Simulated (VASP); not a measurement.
Input:

```xyz
4
Lattice="-1.6938 1.6938 5.8088 1.6938 -1.6938 5.8088 1.6938 1.6938 -5.8088" Properties=species:S:1:pos:R:3 pbc="T T T"
Ta     0.0000     0.0000     8.7174
Ta     0.0000     1.6938     0.0042
Si     0.0000     0.0000     1.9244
Si     0.0000     1.6938     4.8288
```

These are PBEsol GGA, VASP's PBE PAW potentials (set 64) (plane waves; VASP) values and carry that method's errors. Settings: 400 eV cut-off, 14×14×14 Γ-centred mesh, tetrahedra with Blöchl corrections, potentials Ta_pv Si.

Unless said otherwise, spin-orbit coupling is left out, though it shifts the bands of the heavy elements here.

**Question.** Tabulate the total density of states (states/eV per cell) against energy (eV; zero at the valence-band maximum or, without a gap, the Fermi level).

**Answer.** 
(E (eV), DOS (states/eV)): (-9.98, 0.33); (-9.68, 0.41); (-9.27, 0.52); (-8.97, 0.61); (-8.56, 0.76); (-8.26, 0.91); (-7.95, 1.15); (-7.54, 1.54); (-7.24, 2.48); (-6.93, 2.61); (-6.53, 0.01); (-6.22, 0.00); (-5.82, 0.00); (-5.51, 0.00); (-5.21, 0.54); (-4.80, 1.08); (-4.49, 1.46); (-4.09, 2.85); (-3.78, 2.73); (-3.48, 1.15); (-3.07, 1.23); (-2.76, 2.54); (-2.46, 2.47); (-2.05, 3.38); (-1.75, 2.16); (-1.34, 4.26); (-1.04, 4.92); (-0.73, 4.83); (-0.32, 4.18); (-0.02, 4.05); (0.39, 1.86); (0.69, 1.51); (1.00, 0.61); (1.41, 1.22); (1.71, 1.57); (2.02, 2.35); (2.42, 2.51); (2.73, 2.47); (3.13, 1.56); (3.44, 1.84)
Within 2 eV below the Fermi level the largest weight inside VASP's projection spheres is Ta d, then Si p.

The structure was generated: TaSi was put into the NbAs type (I4_1md), which need not be its known phase. It was relaxed first.
